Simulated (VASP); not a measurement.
These are PBEsol GGA, VASP's PBE PAW potentials (set 64) (plane waves; VASP) values and carry that method's errors.

Gaps are without spin-orbit coupling.

The volume per atom is 17.36 Å³/atom, the band gap (over mesh and band path) is 2.73 eV and the smallest direct gap (over mesh and band path) is 3.71 eV. The Hill bulk modulus is 79.3 GPa and the Hill shear modulus is 55.3 GPa.

Task: Which relaxed crystal gives these values?
(A) BP, F-43m (216)
(B) SiO2, P4_2/mnm (136)
(C) FeS2, Pa-3 (205)
(D) MgS, Fm-3m (225)

Result: D, MgS, Fm-3m (225)
